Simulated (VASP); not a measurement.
A hop in Na (bcc): H between interstitial sites, in a supercell of 55 atoms. Nudged elastic band with 3 images between relaxed ends, without a climbing image, so the barrier is a lower bound. These are PBE GGA, VASP's PBE PAW potentials (set 64) (plane waves; VASP) values and carry that method's errors. Numerical set-up: PREC = Normal, LREAL = Auto, ISYM = 0, 400 eV cut-off, 2×2×2 Monkhorst-Pack mesh, first-order Methfessel-Paxton smearing of 0.10 eV, potentials Na H.

First end (POSCAR):

```
Na54H
1.0
    12.571537    0.000000    0.000000
     0.000000   12.571537    0.000000
     0.000000    0.000000   12.571537
Na H
54 1
Direct
     0.997885    0.999500    0.999544
     0.333795    0.000230    0.000621
     0.667378    0.998806    0.999315
     0.000062    0.332362    0.999717
     0.000180    0.999196    0.333602
     0.166937    0.165792    0.167978
     0.332225    0.333732    0.999458
     0.334174    0.999950    0.332816
     0.500136    0.167483    0.166897
     0.665941    0.333573    0.001258
     0.666933    0.000466    0.333860
     0.833641    0.165398    0.165511
     0.000280    0.667362    0.999826
     0.998297    0.332861    0.332911
     0.165571    0.499876    0.165834
     0.334004    0.667318    0.999502
     0.999199    0.000121    0.665949
     0.164951    0.165801    0.499401
     0.333078    0.336755    0.341082
     0.501001    0.501179    0.166872
     0.666303    0.667010    0.999565
     0.332825    0.000029    0.667255
     0.499220    0.164946    0.500822
     0.667190    0.332566    0.332912
     0.833858    0.500042    0.166542
     0.665229    0.999030    0.665775
     0.832769    0.165525    0.499427
     0.000865    0.664960    0.334954
     0.167013    0.832734    0.167203
     0.998366    0.333834    0.668227
     0.175718    0.495495    0.500639
     0.333650    0.668375    0.333920
     0.500621    0.833205    0.166958
     0.166247    0.166116    0.832175
     0.333362    0.338366    0.659862
     0.492691    0.495986    0.500161
     0.667075    0.667090    0.333438
     0.833750    0.833863    0.163330
     0.498829    0.167751    0.833061
     0.666740    0.331981    0.666394
     0.832124    0.500842    0.500826
     0.832207    0.165658    0.833288
     0.000761    0.666286    0.666135
     0.165571    0.832016    0.501180
     0.165715    0.501448    0.833918
     0.332687    0.668760    0.668735
     0.500092    0.831020    0.500771
     0.500935    0.501037    0.833226
     0.667273    0.667041    0.667031
     0.833384    0.833764    0.499218
     0.832442    0.499870    0.834504
     0.166135    0.834510    0.833716
     0.500810    0.833138    0.832648
     0.832458    0.835135    0.836559
     0.333850    0.416135    0.499993
```

Last end:

```
Na54H
1.0
    12.571537    0.000000    0.000000
     0.000000   12.571537    0.000000
     0.000000    0.000000   12.571537
Na H
54 1
Direct
     0.998152    1.000524    0.998684
     0.333819    0.000518    0.000688
     0.666914    0.999532    0.998312
     0.000277    0.332198    0.999931
    -0.000004    0.998976    0.333724
     0.166904    0.165739    0.167518
     0.332144    0.333436    0.999947
     0.334157    0.999318    0.332855
     0.500332    0.167727    0.166446
     0.665529    0.333549    0.001556
     0.667461    0.000408    0.334029
     0.833819    0.165661    0.165129
     0.000621    0.666842    0.999969
     0.998369    0.332483    0.333218
     0.165744    0.499353    0.165791
     0.334082    0.667341    0.999958
     0.998843    0.000050    0.666334
     0.164981    0.166387    0.499604
     0.333005    0.340210    0.337728
     0.500822    0.500796    0.166866
     0.666031    0.666495    0.999628
     0.332831   -0.000666    0.667185
     0.499056    0.165272    0.501360
     0.667012    0.332398    0.333391
     0.833953    0.500094    0.166468
     0.665398    0.998734    0.666203
     0.832609    0.165617    0.499147
    -0.000299    0.665883    0.334517
     0.167015    0.832595    0.167214
     0.999313    0.334447    0.667417
     0.176002    0.499671    0.496396
     0.333729    0.659844    0.338771
     0.500649    0.832929    0.167023
     0.166025    0.165800    0.832822
     0.333411    0.333775    0.668985
     0.492616    0.499700    0.496114
     0.668387    0.668162    0.332895
     0.833796    0.833099    0.165094
     0.498783    0.167632    0.833527
     0.665513    0.332444    0.665333
     0.832107    0.500769    0.501032
     0.832344    0.164090    0.833957
     0.000853    0.666463    0.665958
     0.165079    0.833103    0.501782
     0.166197    0.501112    0.832548
     0.332654    0.668256    0.668784
     0.500330    0.832218    0.501204
     0.500416    0.500774    0.831977
     0.667501    0.667311    0.667064
     0.833332    0.833880    0.498932
     0.832401    0.499937    0.834535
     0.165976    0.834698    0.833748
     0.500991    0.833062    0.832475
     0.832499    0.836351    0.835268
     0.333951    0.499659    0.415953
```

### Question
Predict the energy profile and the barrier.

### Answer

| image | path length (Å) | E − E(first end) (eV) |
|---|---|---|
| 0 | 0.00 | 0.000 |
| 1 | 0.47 | 0.003 |
| 2 | 0.94 | 0.030 |
| 3 | 1.40 | 0.002 |
| 4 | 1.87 | 0.002 |
The highest image is number 2 (counting the first end as 0), 0.94 Å along the path. The barrier is 0.03 eV forward and 0.03 eV back; the ends differ by 0.00 eV.

The cell is a supercell with a defect, built from Na (bcc): H between interstitial sites. The run is not spin-polarised, so no state with unpaired spins was tried.
